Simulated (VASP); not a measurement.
A convergence study with VASP on KTaO₃ (cubic perovskite): a few settings are varied, all else stays as given below, so the limit is that of these other settings. The cell's lengths are 1 % over those of the tabulated start and one atom is moved, so it is off equilibrium.

```
KTaO3
1.0
    4.02990     0.00000     0.00000
    0.00000     4.02990     0.00000
    0.00000     0.00000     4.02990
K Ta O
1 1 3
Direct
  0.00000   0.00000   0.00000
  0.50000   0.50000   0.50000
  0.50000   0.00000   0.50000
  0.00000   0.50000   0.50000
  0.51504   0.50000   0.00000
```

Method: PBEsol GGA, VASP's PBE PAW potentials (set 64) (plane waves; VASP). The last row used: ADDGRID = .TRUE., 600 eV cut-off, 6×6×6 Γ-centred mesh, Gaussian smearing of 0.050 eV, potentials K_sv Ta_pv O.

Unless said otherwise, spin-orbit coupling is left out, though it shifts the bands of the heavy elements here. Gaps are read on the run's mesh, which can miss a band edge.

```json
[
 {"setting": "ADDGRID = unset, ENCUT = 300, PREC = Low", "E (eV/atom)": "-8.6601", "pressure (GPa)": "-40.59", "largest force (eV/Å)": "0.289", "gap on the mesh (eV)": "1.957", "plane waves": "804"},
 {"setting": "ADDGRID = unset, ENCUT = 300, PREC = Normal", "E (eV/atom)": "-8.6587", "pressure (GPa)": "(withheld)", "largest force (eV/Å)": "0.279", "gap on the mesh (eV)": "1.957", "plane waves": "804"},
 {"setting": "ADDGRID = .TRUE., ENCUT = 300, PREC = Normal", "E (eV/atom)": "-8.6587", "pressure (GPa)": "-40.57", "largest force (eV/Å)": "0.279", "gap on the mesh (eV)": "1.957", "plane waves": "804"},
 {"setting": "ADDGRID = .TRUE., ENCUT = 300, PREC = Accurate", "E (eV/atom)": "-8.6554", "pressure (GPa)": "-40.61", "largest force (eV/Å)": "0.276", "gap on the mesh (eV)": "1.957", "plane waves": "804"},
 {"setting": "ADDGRID = unset, ENCUT = 400, PREC = Low", "E (eV/atom)": "-8.5891", "pressure (GPa)": "-10.22", "largest force (eV/Å)": "0.310", "gap on the mesh (eV)": "2.024", "plane waves": "1213"},
 {"setting": "ADDGRID = unset, ENCUT = 400, PREC = Normal", "E (eV/atom)": "-8.5876", "pressure (GPa)": "-10.19", "largest force (eV/Å)": "0.307", "gap on the mesh (eV)": "2.024", "plane waves": "1213"},
 {"setting": "ADDGRID = .TRUE., ENCUT = 400, PREC = Normal", "E (eV/atom)": "-8.5876", "pressure (GPa)": "-10.19", "largest force (eV/Å)": "0.307", "gap on the mesh (eV)": "2.024", "plane waves": "1213"},
 {"setting": "ADDGRID = .TRUE., ENCUT = 400, PREC = Accurate", "E (eV/atom)": "-8.5861", "pressure (GPa)": "-10.30", "largest force (eV/Å)": "0.307", "gap on the mesh (eV)": "2.024", "plane waves": "1213"},
 {"setting": "ADDGRID = unset, ENCUT = 500, PREC = Low", "E (eV/atom)": "(withheld)", "pressure (GPa)": "(withheld)", "largest force (eV/Å)": "0.308", "gap on the mesh (eV)": "2.014", "plane waves": "1675"},
 {"setting": "ADDGRID = unset, ENCUT = 500, PREC = Normal", "E (eV/atom)": "-8.5757", "pressure (GPa)": "-5.79", "largest force (eV/Å)": "0.304", "gap on the mesh (eV)": "2.014", "plane waves": "1675"},
 {"setting": "ADDGRID = .TRUE., ENCUT = 500, PREC = Normal", "E (eV/atom)": "-8.5757", "pressure (GPa)": "-5.79", "largest force (eV/Å)": "0.304", "gap on the mesh (eV)": "2.014", "plane waves": "1675"},
 {"setting": "ADDGRID = .TRUE., ENCUT = 500, PREC = Accurate", "E (eV/atom)": "-8.5757", "pressure (GPa)": "-5.79", "largest force (eV/Å)": "0.304", "gap on the mesh (eV)": "2.014", "plane waves": "1675"},
 {"setting": "ADDGRID = unset, ENCUT = 600, PREC = Low", "E (eV/atom)": "-8.5790", "pressure (GPa)": "-5.87", "largest force (eV/Å)": "0.308", "gap on the mesh (eV)": "2.015", "plane waves": "2272"},
 {"setting": "ADDGRID = unset, ENCUT = 600, PREC = Normal", "E (eV/atom)": "-8.5772", "pressure (GPa)": "-5.86", "largest force (eV/Å)": "0.304", "gap on the mesh (eV)": "2.015", "plane waves": "2272"},
 {"setting": "ADDGRID = .TRUE., ENCUT = 600, PREC = Normal", "E (eV/atom)": "-8.5772", "pressure (GPa)": "-5.86", "largest force (eV/Å)": "0.304", "gap on the mesh (eV)": "2.015", "plane waves": "2272"},
 {"setting": "ADDGRID = .TRUE., ENCUT = 600, PREC = Accurate", "E (eV/atom)": "-8.5772", "pressure (GPa)": "-5.86", "largest force (eV/Å)": "0.304", "gap on the mesh (eV)": "2.015", "plane waves": "2272"}
]
```

**Question.** Fill in the missing entries.

**Answer.** 
- ADDGRID = unset, ENCUT = 300, PREC = Normal, pressure (GPa): -40.55
- ADDGRID = unset, ENCUT = 500, PREC = Low, E (eV/atom): -8.5775
- ADDGRID = unset, ENCUT = 500, PREC = Low, pressure (GPa): -5.80

Left out are rungs that failed or repeat a setting and relaxations that didn't move; long series are thinned to 24 rows.

The compound is KTaO3 in the cubic perovskite structure. The cell was not relaxed at this level, it is distorted from the ideal structure.
